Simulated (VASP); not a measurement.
Data:

```
CELL_PARAMETERS angstrom
      0.00000     2.93675     2.93675
      2.93675     0.00000     2.93675
      2.93675     2.93675     0.00000
ATOMIC_POSITIONS crystal
  Cd 0.00000 0.00000 0.00000
  S  0.25000 0.25000 0.25000
```

These are r2SCAN meta-GGA, VASP's PBE PAW potentials (set 64) (plane waves; VASP) values and carry that method's errors. Settings: 480 eV cut-off, 10×10×10 Γ-centred mesh, Gaussian smearing of 0.050 eV, potentials Cd S.

Stress in GPa, positive for a compressed cell; the cube axes lie along x, y and z, and the ions stay on their sites.

| strain | σxx | σyy | σzz |
|---|---|---|---|
| none | 0.41 | 0.41 | 0.41 |
| εxx = +0.5 %, εyy = +0.5 % | -0.23 | -0.23 | -0.14 |
| εxx = -0.5 %, εyy = -0.5 % | 1.08 | 1.08 | 0.99 |
| εxx = +1.0 %, εyy = +1.0 % | -0.84 | -0.84 | -0.66 |
| εxx = -1.0 %, εyy = -1.0 % | 1.78 | 1.78 | 1.61 |
| εxx = +1.5 %, εyy = +1.5 % | -1.43 | -1.43 | -1.15 |
| εxx = -1.5 %, εyy = -1.5 % | 2.51 | 2.51 | 2.26 |
| εxx = +2.0 %, εyy = +2.0 % | -2.00 | -2.00 | -1.61 |
| εxx = -2.0 %, εyy = -2.0 % | 3.27 | 3.27 | 2.95 |

Q: Fit C11 and C12 to these rows, and predict the stress for εxx = +3.0 %, εyy = +3.0 %.

A: Least squares on Δσ_i = −C11 ε_i − C12 (ε_j + ε_k) over all components shown gives C11 = 75 GPa and C12 = 57 GPa, and so σxx, σyy, σzz = -3.53, -3.53, -3.00 GPa. The run gave -3.05, -3.05, -2.45 GPa; the difference holds the non-linear terms and numerical noise.

Left out are shears, moved atoms, failed runs and, from the fit, strains over 2.5 %.

The compound is CdS in the zinc blende structure, a metastable form; wurtzite is the usual one.
